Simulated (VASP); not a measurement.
## How precision settings and SCF threshold change a VASP run on VSb2

Aim: find what the precision settings and SCF threshold change for VSb2, and what they cost. The series runs use LDA. The precision settings tried: PREC = Low; PREC = Medium; PREC = Normal; PREC = Single; PREC = Accurate; LREAL = Auto; ADDGRID = .TRUE.; LASPH = .FALSE.. The SCF threshold tried: EDIFF = 0.01; EDIFF = 0.001; EDIFF = 1E-04; EDIFF = 1E-05; EDIFF = 1E-06; EDIFF = 1E-08. The start is a cell from a database of measured crystal structures.

Calculated with VASP 6.6.1; LDA, spin-polarised from a ferromagnetic start; plane waves and PAW (V_sv, Sb).

### 1. The structure

The structure is tetragonal, space group I4/mcm (No. 140). Conventional cell: a = 6.554 Å, b = 6.554 Å, c = 5.637 Å, α = 90.00°, β = 90.00°, γ = 90.00°. Nearest to V lie 2 V at 2.82 Å and 8 Sb at 2.85 Å. Sb has 4 V at 2.85 Å and 1 Sb at 2.89 Å nearest. Farther neighbours are not listed.

### 2. Precision settings: PREC = Low

PREC sets the FFT grids, and LREAL, ADDGRID and LASPH trade speed for accuracy. LDA, the lowest rung, knows the local density alone.

Contents of INCAR:

```
SYSTEM = VSb2
PREC = Low
ENCUT = 400
EDIFF = 1E-06
NELM = 100
ISMEAR = -1
SIGMA = 0.05
LREAL = .FALSE.
ALGO = Normal
GGA = CA
NBANDS = 35
ISPIN = 2
MAGMOM = 2 2 0 0 0 0
LASPH = .TRUE.
LMAXMIX = 4
LORBIT = 11
LWAVE = .FALSE.
LCHARG = .FALSE.
KPAR = 4
ISIF = 2
```

Contents of POSCAR:

```
VSb2
1.0
   -3.2769000000      3.2769000000      2.8183000000
    3.2769000000     -3.2769000000      2.8183000000
    3.2769000000      3.2769000000     -2.8183000000
V Sb
2 4
Direct
    0.2500000000      0.2500000000      0.0000000000
    0.7500000000      0.7500000000      0.0000000000
    0.6556800000      0.1556800000      0.8113600000
    0.1556800000      0.3443200000      0.5000000000
    0.3443200000      0.8443200000      0.1886400000
    0.8443200000      0.6556800000      0.5000000000
```

Contents of KPOINTS:

```
Automatic mesh
0
Gamma
5 5 5
0 0 0
```

The projector-augmented-wave data sets are V_sv and Sb (PBE family, release 64).

Started as:

```console
mpirun -np 4 vasp_std
```

The program printed:

```text
[banner, memory and clock lines left out]
running    4 mpi-ranks, on    1 nodes
 distrk:  each k-point on    1 cores,    4 groups
 distr:  one band on    1 cores,    1 groups

 POSCAR found type information on POSCAR V Sb
 POSCAR found :  2 types and       6 ions
|                                                                             |
|               ----> ADVICE to this user running VASP <----                  |
|                                                                             |
|     You enforced a specific xc type in the INCAR file but a different       |
|     [... a line on the potential file left out ...]
|     I HOPE YOU KNOW WHAT YOU ARE DOING!                                     |
|                                                                             |

 LDA part: xc-table for (Slater(with rela. corr.)+CA(PZ))
 , standard interpolation
 POSCAR, INCAR and KPOINTS ok, starting setup
 FFT: planning ... GRIDC
 FFT: planning ... GRID_SOFT
 FFT: planning ... GRID
 WAVECAR not read
 entering main loop
       N       E                     dE             d eps       ncg     rms          rms(c)
DAV:   1     0.370783045704E+03    0.37078E+03   -0.20212E+04  2976   0.986E+02
DAV:   2    -0.199490925623E+02   -0.39073E+03   -0.37216E+03  2793   0.313E+02
DAV:   3    -0.417010772796E+02   -0.21752E+02   -0.20839E+02  3033   0.747E+01
DAV:   4    -0.422071052117E+02   -0.50603E+00   -0.50155E+00  3054   0.112E+01
DAV:   5    -0.422137308166E+02   -0.66256E-02   -0.66221E-02  2926   0.151E+00    0.258E+01
DAV:   6    -0.459755514514E+02   -0.37618E+01   -0.30251E+01  2863   0.419E+01    0.227E+01
DAV:   7    -0.402938722247E+02    0.56817E+01   -0.20601E+01  2839   0.388E+01    0.103E+01
DAV:   8    -0.399494574640E+02    0.34441E+00   -0.18896E+00  2678   0.765E+00    0.362E+00
DAV:   9    -0.399130357066E+02    0.36422E-01   -0.17145E-01  2898   0.252E+00    0.131E+00
DAV:  10    -0.399106833603E+02    0.23523E-02   -0.69733E-03  2809   0.478E-01    0.748E-01
DAV:  11    -0.399094737429E+02    0.12096E-02   -0.36119E-03  2986   0.400E-01    0.308E-01
DAV:  12    -0.399095481686E+02   -0.74426E-04   -0.62234E-04  2766   0.193E-01    0.141E-01
DAV:  13    -0.399096566544E+02   -0.10849E-03   -0.12097E-04  3109   0.548E-02    0.770E-02
DAV:  14    -0.399097133177E+02   -0.56663E-04   -0.29687E-05  2886   0.329E-02    0.552E-02
DAV:  15    -0.399097661290E+02   -0.52811E-04   -0.32137E-05  2976   0.382E-02    0.368E-02
DAV:  16    -0.399098119465E+02   -0.45818E-04   -0.65155E-05  2972   0.516E-02    0.162E-02
DAV:  17    -0.399098210292E+02   -0.90827E-05   -0.22956E-05  2928   0.263E-02    0.800E-03
DAV:  18    -0.399098220185E+02   -0.98927E-06   -0.18941E-06  1945   0.782E-03
   1 F= -.39909822E+02 E0= -.39886893E+02  d E =-.458587E-01  mag=     0.0015
```

Elapsed: 23 s, on 4 MPI ranks of Intel Xeon Platinum 8259CL at 2.50GHz (Skylake/Cascade Lake), shared host; peak memory 0.73 GiB.

Lines that name or quote the potential files are left out of all logs, and their timing lines are given in words.

Parts of OUTCAR (step 2):

```text
ion  position               nearest neighbor table
   1  0.250  0.250  0.000-   2 2.82   2 2.82   5 2.85   3 2.85   4 2.85   6 2.85   4 2.85   6 2.85
                             3 2.85   5 2.85
   2  0.750  0.750  0.000-   1 2.82   1 2.82   5 2.85   3 2.85   5 2.85   6 2.85   6 2.85   3 2.85
                             4 2.85   4 2.85
   3  0.656  0.156  0.811-   1 2.85   2 2.85   1 2.85   2 2.85   5 2.89   5 3.32   5 3.32   4 3.48
                             6 3.48   6 3.48   4 3.48   4 3.50   6 3.50   6 3.50   4 3.50
   4  0.156  0.344  0.500-   2 2.85   1 2.85   1 2.85   2 2.85   6 2.89   6 3.32   6 3.32   3 3.48
                             5 3.48   3 3.48   5 3.48   3 3.50   5 3.50   5 3.50   3 3.50
   5  0.344  0.844  0.189-   1 2.85   2 2.85   1 2.85   2 2.85   3 2.89   3 3.32   3 3.32   6 3.48
                             4 3.48   6 3.48   4 3.48   6 3.50   4 3.50   6 3.50   4 3.50
   6  0.844  0.656  0.500-   1 2.85   2 2.85   2 2.85   1 2.85   4 2.89   4 3.32   4 3.32   3 3.48
                             5 3.48   3 3.48   5 3.48   3 3.50   5 3.50   3 3.50   5 3.50

  LATTYP: Found a body centered tetragonal cell.
 ALAT       =     6.5538000000
 C/A-ratio  =     0.8600506576

 Subroutine GETGRP returns: Found 16 space group operations
 (whereof  8 operations were pure point group operations)

The static configuration has the point symmetry C_4h.
 The point group associated with its full space group is D_4h.

 Found     18 irreducible k-points:

   k-points           NKPTS =     18   k-points in BZ     NKDIM =     18   number of bands    NBANDS=     35

   dimension x,y,z NGX =    28 NGY =   28 NGZ =   28
   dimension x,y,z NGXF=    30 NGYF=   30 NGZF=   30

   ENCUT  =  400.0 eV  29.40 Ry    5.42 a.u.   8.85  8.85  8.85*2*pi/ulx,y,z

   NELECT =      46.0000    total number of electrons

 k-points in reciprocal lattice and weights: Automatic mesh
   0.00000000  0.00000000  0.00000000       0.008
   0.20000000  0.00000000 -0.00000000       0.064
   0.40000000  0.00000000  0.00000000       0.064
   0.20000000  0.20000000 -0.00000000       0.064
   0.40000000  0.20000000 -0.00000000       0.128
  -0.40000000  0.20000000 -0.00000000       0.128
  -0.20000000  0.20000000  0.00000000       0.032
   0.40000000  0.40000000  0.00000000       0.064
  -0.40000000  0.40000000  0.00000000       0.032
[...]
-0.40000000  0.40000000  0.40000000       0.032
  -0.40000000 -0.40000000  0.40000000       0.016

 average (electrostatic) potential at core
       1 -69.8904       2 -69.8904       3 -82.3506       4 -82.3506       5 -82.3506
       6 -82.3506

 E-fermi :  10.1146

 spin component 1
 k-point     1 :       0.0000    0.0000    0.0000
  band No.  band energies     occupation
    ...
     19       6.7315      1.00000
     20       7.2784      1.00000
     21       8.1101      1.00000
     22       8.6716      1.00000
     23       9.8837      0.99023
     24      10.1814      0.20809
     25      10.8669      0.00000
     26      10.8669      0.00000
     27      10.9715      0.00000
     28      10.9716      0.00000
    ...

 k-point     2 :       0.2000    0.0000   -0.0000
  band No.  band energies     occupation
    ...
     18       7.2146      1.00000
     19       7.5188      1.00000
     20       8.0116      1.00000
     21       8.1698      1.00000
     22       8.7405      1.00000
     23      10.1829      0.20318
     24      10.2519      0.06036
     25      10.6253      0.00004
     26      10.6351      0.00003
     27      11.2447      0.00000
    ...

 k-point     3 :       0.4000    0.0000    0.0000
  band No.  band energies     occupation
    ...
     19       8.3020      1.00000
     20       8.5194      1.00000
     21       8.9376      1.00000
     22       9.3813      1.00000
     23      10.0352      0.83039
     24      10.2090      0.13139
     25      10.4362      0.00161
     26      10.5717      0.00011
     27      11.2386      0.00000
     28      11.4738      0.00000
    ...

 k-point     4 :       0.2000    0.2000   -0.0000
  band No.  band energies     occupation
    ...
     20       8.4360      1.00000
     21       8.6183      1.00000
     22       9.3510      1.00000
     23       9.8646      0.99331
     24      10.0297      0.84531
     25      10.4501      0.00122
     26      10.5894      0.00008
     27      11.3063      0.00000
     28      11.4392      0.00000
     29      11.7904      0.00000
    ...

 k-point     5 :       0.4000    0.2000   -0.0000
  band No.  band energies     occupation
    ...
     19       8.3563      1.00000
     20       8.5860      1.00000
     21       8.9630      1.00000
     22       9.1825      1.00000
     23       9.7800      0.99876
     24      10.1744      0.23214
     25      10.6903      0.00001
     26      10.9182      0.00000
     27      11.2270      0.00000
     28      11.3603      0.00000
    ...

 k-point     6 :      -0.4000    0.2000   -0.0000
  band No.  band energies     occupation
    ...
     19       7.4146      1.00000
     20       8.3315      1.00000
     21       8.6748      1.00000
     22       8.9103      1.00000
     23       9.9855      0.92967
     24      10.5425      0.00019
     25      10.8043      0.00000
     26      10.8483      0.00000
     27      11.2800      0.00000
     28      11.4431      0.00000
    ...

  Total       -3.9638035     -3.9638035     -4.7608354      0.0000000      0.0000000      0.0000000
  in kB      -52.4625154    -52.4625154    -63.0115497      0.0000000      0.0000000      0.0000000
  external PRESSURE =     -55.9788601 kB  Pullay stress =       0.0000000 kB

  energy-cutoff  :      400.00
  volume of cell :      121.05
      direct lattice vectors                 reciprocal lattice vectors
    -3.276900000  3.276900000  2.818300000     0.000000000  0.152583234  0.177411915
     3.276900000 -3.276900000  2.818300000     0.152583234  0.000000000  0.177411915
     3.276900000  3.276900000 -2.818300000     0.152583234  0.152583234  0.000000000

 POSITION                                       TOTAL-FORCE (eV/Angst)
 -----------------------------------------------------------------------------------
      0.00000      0.00000      1.40915        -0.000000      0.000000     -0.000000
      0.00000      0.00000      4.22745        -0.000000     -0.000000     -0.000000
      1.02030      4.29720     -0.00000         0.147131      0.147131     -0.000000
      2.25660      1.02030      0.00000        -0.147131      0.147131     -0.000000
      2.25660     -1.02030      2.81830        -0.147131     -0.147131      0.000000
      1.02030      2.25660      2.81830         0.147131     -0.147131     -0.000000
 -----------------------------------------------------------------------------------
    total drift:                                0.000000      0.000000      0.000000

  FREE ENERGIE OF THE ION-ELECTRON SYSTEM (eV)
  ---------------------------------------------------
  free  energy   TOTEN  =       -39.9098220185 eV

  energy  without entropy=      -39.8639633353  energy(sigma->0) =      -39.88689268

 total charge
# of ion       s       p       d       tot
------------------------------------------
    1        2.217   6.149   3.163  11.529
    2        2.217   6.149   3.163  11.529
    3        1.168   1.241   0.056   2.465
    4        1.168   1.241   0.056   2.465
    5        1.168   1.241   0.056   2.465
    6        1.168   1.241   0.056   2.465
--------------------------------------------------
tot          9.105  17.264   6.550  32.919

 magnetization (x)
# of ion       s       p       d       tot
------------------------------------------
    1        0.000   0.000   0.001   0.001
    2        0.000   0.000   0.001   0.001
    3       -0.000  -0.000   0.000  -0.000
    4       -0.000  -0.000   0.000  -0.000
    5       -0.000  -0.000   0.000  -0.000
    6       -0.000  -0.000   0.000  -0.000
--------------------------------------------------
tot          0.000  -0.000   0.003   0.003

[... 6 further parts left out ...]
```

The moments of the start collapse, so the state is non-magnetic; other starts or orders were not tried. The k-mesh is coarse for a metal. The PAW data sets were made with PBE, though LDA sets exist; this is a small mismatch.

Numbers from this step:

| Property | Result |
| --- | --- |
| SCF cycles | 18 |
| electrons | 46 |
| bands | 35 |
| irreducible k-points | 18 |
| symmetry operations | 16 |
| free energy (TOTEN) | -39.91 eV |
| energy at zero smearing | -39.89 eV |
| Fermi energy | 10.11 eV |
| pressure | -5.598 GPa |
| moment of the cell, from the last line of the log | 0 μB |
| metallic | yes |

Spin moment in the PAW sphere by atom:

```tsv
atom	spin moment in the PAW sphere (μB)
V1	0.0010
V2	0.0010
Sb3	0.0000
Sb4	0.0000
Sb5	0.0000
Sb6	0.0000
```

The series starts at -6.6478 eV an atom and -5.60 GPa, after 18 cycles in 23 s.

### 3. Precision settings: PREC = Medium

INCAR, as its differences from that of step 2:

```diff
@@ -1,3 +1,3 @@
 SYSTEM = VSb2
-PREC = Low
+PREC = Medium
 ENCUT = 400
```

POSCAR is that of step 2.

KPOINTS is that of step 2.

Started as:

```console
mpirun -np 4 vasp_std
```

The program printed:

```text
[banner, memory and clock lines left out]
running    4 mpi-ranks, on    1 nodes
[...]
[... a notice as in an earlier step ...]

 LDA part: xc-table for (Slater(with rela. corr.)+CA(PZ))
 , standard interpolation
 POSCAR, INCAR and KPOINTS ok, starting setup
[...]
entering main loop
       N       E                     dE             d eps       ncg     rms          rms(c)
DAV:   1     0.370784924173E+03    0.37078E+03   -0.20212E+04  2976   0.986E+02
DAV:   2    -0.199474253496E+02   -0.39073E+03   -0.37216E+03  2793   0.313E+02
DAV:   3    -0.416995646765E+02   -0.21752E+02   -0.20840E+02  3033   0.747E+01
DAV:   4    -0.422055988866E+02   -0.50603E+00   -0.50156E+00  3054   0.112E+01
[...]
DAV:  16    -0.399077809805E+02   -0.45707E-04   -0.64995E-05  2972   0.515E-02    0.162E-02
DAV:  17    -0.399077900153E+02   -0.90347E-05   -0.22822E-05  2920   0.263E-02    0.799E-03
DAV:  18    -0.399077909977E+02   -0.98246E-06   -0.18851E-06  1945   0.783E-03
   1 F= -.39907791E+02 E0= -.39884861E+02  d E =-.458600E-01  mag=     0.0015
```

The job ended after 24 s (4 MPI ranks; peak memory 0.71 GiB).

OUTCAR, selected parts (step 3):

```text
  Total       -3.9713288     -3.9713288     -4.7961409      0.0000000     -0.0000000      0.0000000
  in kB      -52.5621163    -52.5621163    -63.4788314      0.0000000     -0.0000000      0.0000000
  external PRESSURE =     -56.2010213 kB  Pullay stress =       0.0000000 kB

 POSITION                                       TOTAL-FORCE (eV/Angst)
 -----------------------------------------------------------------------------------
      0.00000      0.00000      1.40915         0.000000      0.000000      0.000000
      0.00000      0.00000      4.22745         0.000000      0.000000      0.000000
      1.02030      4.29720     -0.00000         0.147989      0.147989      0.000000
      2.25660      1.02030      0.00000        -0.147989      0.147989     -0.000000
      2.25660     -1.02030      2.81830        -0.147989     -0.147989     -0.000000
      1.02030      2.25660      2.81830         0.147989     -0.147989      0.000000
 -----------------------------------------------------------------------------------
    total drift:                               -0.000000     -0.000000      0.000000

  FREE ENERGIE OF THE ION-ELECTRON SYSTEM (eV)
  ---------------------------------------------------
  free  energy   TOTEN  =       -39.9077909977 eV

  energy  without entropy=      -39.8619309903  energy(sigma->0) =      -39.88486099

 magnetization (x)
# of ion       s       p       d       tot
------------------------------------------
    1        0.000   0.000   0.001   0.001
    2        0.000   0.000   0.001   0.001
    3       -0.000  -0.000   0.000  -0.000
    4       -0.000  -0.000   0.000  -0.000
    5       -0.000  -0.000   0.000  -0.000
    6       -0.000  -0.000   0.000  -0.000
--------------------------------------------------
tot          0.000  -0.000   0.003   0.002

[... 2 parts as in an earlier step ...]

[... 1 further part left out ...]
[key lines of the parts left out:]
E-fermi :  10.1147
```

Against the first of the series the energy moves by +0.34 meV an atom and the pressure by -0.02 GPa, after 18 cycles in 24 s.

### 4. Precision settings: PREC = Normal

INCAR, as its differences from that of step 3:

```diff
@@ -1,3 +1,3 @@
 SYSTEM = VSb2
-PREC = Medium
+PREC = Normal
 ENCUT = 400
```

POSCAR is that of step 3.

KPOINTS is that of step 3.

Started as:

```console
mpirun -np 4 vasp_std
```

The program printed:

```text
[... set-up lines as in an earlier step ...]
 entering main loop
       N       E                     dE             d eps       ncg     rms          rms(c)
DAV:   1     0.370785482230E+03    0.37079E+03   -0.20212E+04  2976   0.986E+02
DAV:   2    -0.199470386862E+02   -0.39073E+03   -0.37216E+03  2793   0.313E+02
DAV:   3    -0.416992008831E+02   -0.21752E+02   -0.20840E+02  3033   0.747E+01
DAV:   4    -0.422052359382E+02   -0.50604E+00   -0.50156E+00  3054   0.112E+01
[...]
DAV:  16    -0.399073548625E+02   -0.45708E-04   -0.64989E-05  2972   0.515E-02    0.162E-02
DAV:  17    -0.399073639034E+02   -0.90409E-05   -0.22844E-05  2928   0.263E-02    0.799E-03
DAV:  18    -0.399073648870E+02   -0.98361E-06   -0.18789E-06  1945   0.779E-03
   1 F= -.39907365E+02 E0= -.39884435E+02  d E =-.458589E-01  mag=     0.0015
```

Elapsed: 24 s, on 4 MPI ranks; peak memory 0.78 GiB.

OUTCAR, selected parts (step 4):

```text
  Total       -3.9836890     -3.9836890     -4.7970309      0.0000000     -0.0000000      0.0000000
  in kB      -52.7257073    -52.7257073    -63.4906118      0.0000000     -0.0000000      0.0000000
  external PRESSURE =     -56.3140088 kB  Pullay stress =       0.0000000 kB

 POSITION                                       TOTAL-FORCE (eV/Angst)
 -----------------------------------------------------------------------------------
      0.00000      0.00000      1.40915        -0.000000     -0.000000     -0.000000
      0.00000      0.00000      4.22745         0.000000      0.000000     -0.000000
      1.02030      4.29720     -0.00000         0.148007      0.148007      0.000000
      2.25660      1.02030      0.00000        -0.148007      0.148007     -0.000000
      2.25660     -1.02030      2.81830        -0.148007     -0.148007     -0.000000
      1.02030      2.25660      2.81830         0.148007     -0.148007     -0.000000
 -----------------------------------------------------------------------------------
    total drift:                               -0.000000     -0.000000      0.000000

  FREE ENERGIE OF THE ION-ELECTRON SYSTEM (eV)
  ---------------------------------------------------
  free  energy   TOTEN  =       -39.9073648870 eV

  energy  without entropy=      -39.8615059504  energy(sigma->0) =      -39.88443542

[... 3 parts as in an earlier step ...]

[... 1 further part left out ...]
[key lines of the parts left out:]
E-fermi :  10.1147
```

Against the first of the series the energy moves by +0.41 meV an atom and the pressure by -0.03 GPa, after 18 cycles in 24 s.

[end of part 1 of 3]

[Lines on the potential files, build, host, timing and source positions are cut from VASP's logs without a mark.]

[Logs are printed without paths, hosts, clocks, repeated set-up lines and the standing remarks that a program may print on its own settings, such as how far it seeks lower states.]

[Hosts, paths, dates, database ids (printed as entryN), source tags and the programs' standing remarks are cut or masked in the printed files.]

[A measured line is paired with the nearest computed mode of its activity, which favours agreement.]

[In band tables of VASP the shares of atoms and orbitals are scaled to a sum of 1 inside the atoms' spheres.]
